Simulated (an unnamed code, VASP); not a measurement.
## C ((7,0) graphene nanotube in a second wall): VASP beside the unnamed code

Wanted: the spread between two codes on one cell, functional and k mesh. The cell is taken from a series of runs on this material, whose earlier steps may have relaxed, scaled, displaced or heated it; both programs get it as it stands.

Calculated with the unnamed code; plane waves, with VASP 6.6.1 beside it; PBE with D3(BJ).

## Step 1: The structure

The cell holds 183 atoms: 183 C. Cell: a = 21.529 Å, b = 21.529 Å, c = 8.365 Å, α = 90.0°, β = 90.0°, γ = 90.0°. It derives from C (graphene). As first built, before any earlier steps moved the atoms or strained the cell (in the runner's words): graphene sheet (a = 2.46 A) rolled into an (7,0) tube of diameter 5.48 A inside an (16, 0) tube, 2 periods, one C removed; minimised with a classical potential (cell length normal to the plane free). Vacuum lies along a and b. The structure's axis is c.

## Step 2: VASP: single point, PBE with D3(BJ)

With cell and atoms fixed, the geometry can't cause a difference; cores, projectors, grids and the points listed under the comparison can.

Lines of VASP's logs that name or quote its potential files are left out.

File INCAR:

```
SYSTEM = C
PREC = Accurate
ENCUT = 520
EDIFF = 1E-06
NELM = 120
ISMEAR = -1
SIGMA = 0.05
LREAL = Auto
ALGO = Normal
GGA = PE
IVDW = 12
NBANDS = 494
LORBIT = 11
LWAVE = .FALSE.
LCHARG = .FALSE.
ISIF = 2
LASPH = .TRUE.
GGA_COMPAT = .FALSE.
```

File POSCAR:

```
C
1.0
   21.5286800000      0.0000000000      0.0000000000
    0.0000000000     21.5286800000      0.0000000000
    0.0000000000      0.0000000000      8.3650900000
C
183
Direct
    0.6268800000      0.4703200000      0.2615000000
    0.6276300000      0.5278200000      0.1799100000
    0.6029900000      0.5797800000      0.2615000000
    0.5580600000      0.6156500000      0.1798900000
    0.6276400000      0.5278200000      0.5114900000
    0.6029900000      0.5797800000      0.4299100000
    0.5020500000      0.6284500000      0.2615600000
    0.4459800000      0.6160400000      0.1798400000
    0.5580600000      0.6156500000      0.5115200000
    0.5020500000      0.6284200000      0.4298600000
    0.4004900000      0.5810000000      0.2615600000
    0.3743100000      0.5298500000      0.1799100000
    0.4459900000      0.6159700000      0.5115800000
    0.4004700000      0.5809800000      0.4298500000
    0.3732700000      0.4723200000      0.2614400000
    0.3982000000      0.4204600000      0.1799100000
    0.3741900000      0.5298500000      0.5114800000
    0.3731800000      0.4723000000      0.4299500000
    0.4433000000      0.3848700000      0.2615600000
    0.4992600000      0.3719600000      0.1798400000
    0.3980900000      0.4204100000      0.5114800000
    0.4432800000      0.3848800000      0.4298500000
    0.5554000000      0.3840300000      0.2615600000
    0.6009900000      0.4189900000      0.1798900000
    0.4992400000      0.3720200000      0.5115800000
    0.5553800000      0.3840500000      0.4298600000
    0.6009900000      0.4190000000      0.5115200000
    0.6268900000      0.4703200000      0.4299100000
    0.7892500000      0.5047600000      0.1376800000
    0.7829100000      0.5608000000      0.0546000000
[... 147 atom lines left out ...]
    0.7688700000      0.3943800000      0.6376800000
    0.7845000000      0.4485700000      0.5546000000
    0.7429000000      0.3443200000      0.8876800000
    0.7689000000      0.3943700000      0.8046000000
    0.7845600000      0.4485500000      0.8876800000
    0.7892400000      0.5047600000      0.8046000000
```

File KPOINTS:

```
Automatic mesh
0
Gamma
1 1 2
0 0 0
```

The projector-augmented-wave data sets are C (PBE family, release 64).

Launch:

```console
> export OMP_NUM_THREADS=3
> mpirun -np 1 vasp_std
```

Numbers of over 12 decimals in the logs are rounded to 6 here.

The log of the run:

```text
[banner, memory and clock lines left out]
running    1 mpi-ranks, on    1 nodes
[...]
Offloading initialized ...    1 GPUs detected
[...]
LDA part: xc-table for (Slater+PW92), standard interpolation
 POSCAR, INCAR and KPOINTS ok, starting setup
[...]
entering main loop
       N       E                     dE             d eps       ncg     rms          rms(c)
DAV:   1     0.583496953884E+04    0.58350E+04   -0.32158E+05  2024   0.124E+03
DAV:   2    -0.909013737286E+03   -0.67440E+04   -0.64442E+04  2792   0.310E+02
DAV:   3    -0.175294408850E+04   -0.84393E+03   -0.83560E+03  2368   0.109E+02
DAV:   4    -0.177977883794E+04   -0.26835E+02   -0.26724E+02  2528   0.227E+01
[...]
DAV:  30    -0.165238229969E+04   -0.46419E-05   -0.13206E-07  1448   0.343E-04    0.500E-04
DAV:  31    -0.165238230141E+04   -0.17179E-05   -0.81157E-08  1360   0.251E-04    0.227E-04
DAV:  32    -0.165238230194E+04   -0.53193E-06   -0.39650E-08  1344   0.159E-04
   1 F= -.16743370E+04 E0= -.16742675E+04  d E =-.139035E+00
```

Hardware: 1 × NVIDIA H100 80GB HBM3 (shared with other runs) with 1 MPI rank × 3 threads of AMD EPYC 7R13 (Zen 3), shared host.

Parts of OUTCAR (step 2):

```text
  FREE ENERGIE OF THE ION-ELECTRON SYSTEM (eV)
  ---------------------------------------------------
  free  energy   TOTEN  =     -1674.3369741470 eV

  energy  without entropy=    -1674.1979386506  energy(sigma->0) =    -1674.26745640
```

Dispersion corrections of this kind ignore metallic screening and tend to overbind metals.

## Step 3: unnamed code: single point, PBE with D3(BJ)

The unnamed code runs on its default PAW (the set named soft_2) files.

The same cell, functional, mesh and smearing now go to the unnamed code, which takes its cutoff from its data sets.

File input.yaml:

```yaml
crystal:
  lattice:
    - [21.52868, 0.0, 0.0]
    - [0.0, 21.52868, 0.0]
    - [0.0, 0.0, 8.36509]
  atoms:
    - { symbol: C, position: [0.62688, 0.47032, 0.2615] }
    - { symbol: C, position: [0.62763, 0.52782, 0.17991] }
    - { symbol: C, position: [0.60299, 0.57978, 0.2615] }
    - { symbol: C, position: [0.55806, 0.61565, 0.17989] }
    - { symbol: C, position: [0.62764, 0.52782, 0.51149] }
    - { symbol: C, position: [0.60299, 0.57978, 0.42991] }
    - { symbol: C, position: [0.50205, 0.62845, 0.26156] }
    - { symbol: C, position: [0.44598, 0.61604, 0.17984] }
    - { symbol: C, position: [0.55806, 0.61565, 0.51152] }
    - { symbol: C, position: [0.50205, 0.62842, 0.42986] }
    - { symbol: C, position: [0.40049, 0.581, 0.26156] }
    - { symbol: C, position: [0.37431, 0.52985, 0.17991] }
    - { symbol: C, position: [0.44599, 0.61597, 0.51158] }
    - { symbol: C, position: [0.40047, 0.58098, 0.42985] }
    - { symbol: C, position: [0.37327, 0.47232, 0.26144] }
    - { symbol: C, position: [0.3982, 0.42046, 0.17991] }
    - { symbol: C, position: [0.37419, 0.52985, 0.51148] }
    - { symbol: C, position: [0.37318, 0.4723, 0.42995] }
    - { symbol: C, position: [0.4433, 0.38487, 0.26156] }
    - { symbol: C, position: [0.49926, 0.37196, 0.17984] }
    - { symbol: C, position: [0.39809, 0.42041, 0.51148] }
    - { symbol: C, position: [0.44328, 0.38488, 0.42985] }
    - { symbol: C, position: [0.5554, 0.38403, 0.26156] }
    - { symbol: C, position: [0.60099, 0.41899, 0.17989] }
    - { symbol: C, position: [0.49924, 0.37202, 0.51158] }
    - { symbol: C, position: [0.55538, 0.38405, 0.42986] }
    - { symbol: C, position: [0.60099, 0.419, 0.51152] }
    - { symbol: C, position: [0.62689, 0.47032, 0.42991] }
    - { symbol: C, position: [0.78925, 0.50476, 0.13768] }
    - { symbol: C, position: [0.78291, 0.5608, 0.0546] }
[... 147 atom lines left out ...]
    - { symbol: C, position: [0.76887, 0.39438, 0.63768] }
    - { symbol: C, position: [0.7845, 0.44857, 0.5546] }
    - { symbol: C, position: [0.7429, 0.34432, 0.88768] }
    - { symbol: C, position: [0.7689, 0.39437, 0.8046] }
    - { symbol: C, position: [0.78456, 0.44855, 0.88768] }
    - { symbol: C, position: [0.78924, 0.50476, 0.8046] }
kpoints:
  mp_grid: { grid: [1, 1, 2] }
hamiltonian:
  xc: pbe
  dispersion: d3bj
scf:
  occupations: { method: fermi_dirac, width: 0.05 }
output:
  forces: true
  populations: true
  dos:
    method: { smearing: { sigma: 0.15 } }
    de: 0.1
    projected:
      site_lists:
        C: [C]
        inner_wall: [0, 1, 2, 3, 4, 5, 6, 7, 8, 9, 10, 11, 12, 13, 14, 15, 16, 17, 18, 19, 20, 21, 22, 23, 24, 25, 26, 27, 92, 93, 94, 95, 96, 97, 98, 99, 100, 101, 102, 103, 104, 105, 106, 107, 108, 109, 110, 111, 112, 113, 114, 115, 116, 117, 118, 119]
  eigenvalues: true
  write_density: true
  write_potential: true
  volumetric_format: npy
```

Launch:

```console
> dft run input.yaml --threads 8 --pin off --max-ram 15872MiB --backend cpu --events-out ev --progress --plain --runs-dir out
```

The log of the run:

```text
Engine: dft, aarch64-unknown-linux-gnu
Pseudopotentials: kind: paw
Pseudopotential: C, paw, valence charge 4, recommended cutoff 420 eV (normal), C.paw
Functional definition: PBE
  parameter kappa = 0.804
  parameter beta = 0.066725
  exchange = pbe_x(kappa = kappa, mu = beta*pi^2/3)
  correlation = pbe_c(beta = beta)
Crystal: 183 atoms, lattice volume = 3877.086 Å³
Basis set: ecut = 420 eV, 75731 PW (Γ), exchange–correlation on 288×288×120 points (8 copies of the dense FFT grid, shifted against one another)
Bands: 549, of which v1, the nominal top of the filled ones, is band 366 counted from 1 (365 counted from 0)
Symmetry: 1 space group operations
Space group: P1 (ITA 1), of the structure as read, at distance tolerance 1.6e-4 Å
k-points: 2
Non-local potential: C, projectors of the file, l = 0: 2, l = 1: 2, l = 2: 1
PAW form: soft (Blöchl's): semilocal exchange-correlation on the pseudo side does not see the compensation charge
PAW one-centre angular grid: C, 110 points (default); XC on 64 Gauss nodes
Initial density: superposition of atomic densities (neutral atoms: chi_scale 0, normalization atom), corrected by the library's trained network
Initial wavefunctions: pseudopotential atomic-orbital guess
Functional: x = pbe(κ = 0.804, μ = 0.219515), c = pbe(β = 0.066725)
SCF iter   1: F=—  HF=-45908.867972 eV  |F-HF|=—  |Δ(HF+E_count)|=         —  Δρ=6.25e-3  dr2=5.30e0  ethr=1.77e-3  ⟨swp⟩=7.0  Hψ=5622  notcnv=0  defer=295
preconditioner: auto → LDOS  [insulator: Δε(μ)=0.161 eV  Ē_g=14.975 eV  σ=0.050 eV  W_gap=0.67  n_scr=572 (ndim 8)  ℏωp=16.1 eV  f_vac=0.573  D(μ)=11.78/eV (n_scr^D=20)  ε∞_Penn≈2.2  β→1.0]
SCF iter   2: F=—  HF=-45908.924381 eV  |F-HF|=—  |Δ(HF+E_count)|=   5.64e-2  Δρ=2.87e-3  dr2=1.63e0  ethr=7.24e-4  ⟨swp⟩=2.0  Hψ=1603  notcnv=0  defer=331
SCF iter   3: F=—  HF=-45908.743468 eV  |F-HF|=—  |Δ(HF+E_count)|=   1.81e-1  Δρ=1.04e-3  dr2=1.56e-1  ethr=2.22e-4  ⟨swp⟩=2.5  Hψ=1346  notcnv=0  defer=331
SCF iter   4: F=—  HF=-45908.725047 eV  |F-HF|=—  |Δ(HF+E_count)|=   1.84e-2  Δρ=2.60e-4  dr2=5.15e-3  ethr=2.13e-5  ⟨swp⟩=2.0  Hψ=1325  notcnv=0  defer=331
SCF iter   5: F=—  HF=-45908.726076 eV  |F-HF|=—  |Δ(HF+E_count)|=   1.03e-3  Δρ=1.32e-4  dr2=9.87e-4  ethr=7.04e-7  ⟨swp⟩=2.0  Hψ=1441  notcnv=0  defer=331
SCF iter   6: F=—  HF=-45908.726292 eV  |F-HF|=—  |Δ(HF+E_count)|=   2.16e-4  Δρ=8.90e-5  dr2=4.94e-4  ethr=1.35e-7  ⟨swp⟩=2.0  Hψ=1275  notcnv=0  defer=331
SCF iter   7: F=—  HF=-45908.726363 eV  |F-HF|=—  |Δ(HF+E_count)|=   7.07e-5  Δρ=4.24e-5  dr2=1.04e-4  ethr=6.74e-8  ⟨swp⟩=2.0  Hψ=957  notcnv=0  defer=331
SCF iter   8: F=—  HF=-45908.726380 eV  |F-HF|=—  |Δ(HF+E_count)|=   1.70e-5  Δρ=2.30e-5  dr2=2.65e-5  ethr=1.42e-8  ⟨swp⟩=2.0  Hψ=1441  notcnv=0  defer=331
SCF iter   9: F=—  HF=-45908.727062 eV  |F-HF|=—  |Δ(HF+E_count)|=   6.82e-4  Δρ=7.70e-6  dr2=3.47e-6  ethr=3.62e-9  ⟨swp⟩=2.0  Hψ=1770  notcnv=0  defer=331
SCF iter  10: F=—  HF=-45908.727068 eV  |F-HF|=—  |Δ(HF+E_count)|=   6.32e-6  Δρ=3.00e-6  dr2=5.16e-7  ethr=4.74e-10  ⟨swp⟩=2.0  Hψ=1277  notcnv=0  defer=331
SCF iter  11: F=—  HF=-45908.727070 eV  |F-HF|=—  |Δ(HF+E_count)|=   1.97e-6  Δρ=1.40e-6  dr2=1.09e-7  ethr=1.37e-11  ⟨swp⟩=38.0  Hψ=13466  notcnv=0
SCF iter  12: F=-45908.727070 eV  HF=-45908.727070 eV  |F-HF|=1.74e-7  |Δ(HF+E_count)|=   2.25e-7  Δρ=6.03e-7  dr2=1.88e-8  ethr=1.37e-11  ⟨swp⟩=12.5  Hψ=7332  notcnv=0
SCF 1 converged in 12 iterations: F = -45908.727070 eV  dr2 = 1.88e-8
  greatest PAW one-centre occupation: 0.689 electrons in one spin orbital (limit 2), on the C atom at site 63 (counted from 0), in its partial waves of l = 0
[...]
--- Löwdin populations: 183 sites ---
  site symbol       q [e]
     0      C      3.9696
     1      C      3.9697
     2      C      3.9697
     3      C      3.9696
     4      C      3.9697
     5      C      3.9696
     6      C      3.9696
     7      C      3.9694
     8      C      3.9696
     9      C      3.9695
    10      C      3.9690
    11      C      3.9681
    12      C      3.9695
    13      C      3.9689
    14      C      3.9664
    15      C      3.9681
    16      C      3.9660
    17      C      3.9618
    18      C      3.9690
    19      C      3.9694
    20      C      3.9661
    21      C      3.9688
    22      C      3.9696
    23      C      3.9695
[...]
175      C      3.9536
   176      C      3.9556
   177      C      3.9533
   178      C      3.9546
   179      C      3.9562
   180      C      3.9559
   181      C      3.9550
   182      C      3.9544
  spilling = 0.010044 (of n_electrons = 732.000000)
```

Wall time 3.2 min (8 threads of Arm Neoverse V2, shared host); peak memory 12 GiB.

Reading the cycles: dr2 is the Hartree energy of the density residual (eV), the measure of convergence; HF is the Harris–Foulkes estimate of the energy, which meets the free energy F at convergence.

## Step 4: Comparison

Known differences besides the potentials themselves: the cutoff is 420 eV in the unnamed code and 520 eV in VASP (PREC = Accurate, projectors in real space). Total energies have different zeros and are not compared.

Forces on 9 of the 183 atoms, those with the largest forces and the largest differences (eV/Å; atoms numbered as in POSCAR):

```csv
atom,"unnamed code x, y, z","VASP x, y, z"
C62,"-0.616, -1.904, 0.875","-0.629, -1.883, 0.887"
C65,"0.968, 0.206, 1.466","0.944, 0.189, 1.495"
C66,"-1.346, 1.482, 0.875","-1.345, 1.461, 0.886"
C148,"-0.882, -1.203, 1.336","-0.891, -1.198, 1.326"
C151,"1.527, -0.830, -0.716","1.509, -0.848, -0.726"
C153,"-0.938, -0.146, -1.981","-0.942, -0.158, -1.975"
C154,"1.054, 1.386, -0.715","1.023, 1.392, -0.726"
C155,"-1.305, 0.738, 1.334","-1.313, 0.739, 1.320"
C157,"-0.917, -0.249, -1.984","-0.927, -0.231, -1.984"
```

The forces differ by 8.4 meV/Å r.m.s., which is 2.2 % of the r.m.s. force of 0.374 eV/Å (both taken over all components). Where the cell holds vacuum, a pressure given here is an average over it and none of the material.

## Step 5: What came out

| Item | Value |
| --- | --- |
| r.m.s. force difference (single point, PBE with D3(BJ)) | 2.2 % of the r.m.s. force |

**Reading.** The r.m.s. force difference is 2.2 % of the r.m.s. force (single point, PBE with D3(BJ)), within the 3 % picked in this series as the mark of a large difference. How closely two codes agree says nothing of how well the functional describes the real material.

[Lines on the potential files, build, host, timing and source positions are cut from VASP's logs without a mark.]

[Logs are printed without paths, hosts, clocks, repeated set-up lines and the standing remarks that a program may print on its own settings, such as how far it seeks lower states.]

[Hosts, paths, dates, database ids (printed as entryN), source tags and the programs' standing remarks are cut or masked in the printed files.]

[VASP runs that did not converge can be left out without a line of their own.]
